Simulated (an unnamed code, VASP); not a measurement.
# One calculation of Ta2F, two programs

```
Ta F
1.0
     2.92976    0.00000    0.00000
    -1.46488    2.53724    0.00000
     0.00000    0.00000    4.96929
Ta F
2 1
Direct
  0.33333 0.66667 0.75716
  0.66667 0.33333 0.24284
  0.00000 0.00000 0.00000
```

Alike in both runs: task relaxation of cell and atoms; functional PBE; k mesh 6 × 6 × 4; occupations gaussian, width 0.1 eV; no spin polarisation.

|  | VASP | unnamed code |
| --- | --- | --- |
| version | VASP 6.6.1 | unnamed code |
| potentials or method | VASP PAW PBE potentials, release 64 (Ta_pv, F) | scalar-relativistic, plane waves, PAW |
| plane-wave cutoff (eV) | 600 | 420 |
| valence electrons in the cell | 29 | 33 |

The unnamed code gave:

* gap on the k mesh at the Fermi level, each at its own relaxed structure (eV): none
* relaxed volume (Å³/atom): 15.06
* relaxed cell length with the largest relative difference (Å): 6.550
* energy change over the relaxation (meV/atom): -1297

Task: Which values does VASP return?

Result: gap on the k mesh at the Fermi level, each at its own relaxed structure (eV): none; relaxed volume (Å³/atom): 14.92; relaxed cell length with the largest relative difference (Å): 6.481; energy change over the relaxation (meV/atom): -1295.

A gap of «none» marks a metal or a gap that the smearing closes. The two sets of potentials don't hold the same shells in valence.

Caveats: the k mesh is coarse (spacing up to 0.41 Å⁻¹), so the values aren't converged; the volume moved by over 15 % (VASP); an odd number of electrons without spin polarisation forces a metal; a magnetic or distorted state may lie lower. The runs have no spin-orbit coupling, so splittings on Ta are missing.

Time and hardware:

- unnamed code: 19 s of wall time on 1 thread of an Arm Neoverse V2, started by `dft run input.yaml --threads 1 --pin off --max-ram 2048MiB --backend cpu --events-out ev --progress --plain --runs-dir out`.

Each time is that of a single run on a shared host, so it is rough. The unnamed code's time covers its whole relaxation, of 14 steps. The unnamed code was a development build. These times show the scale of the cost.
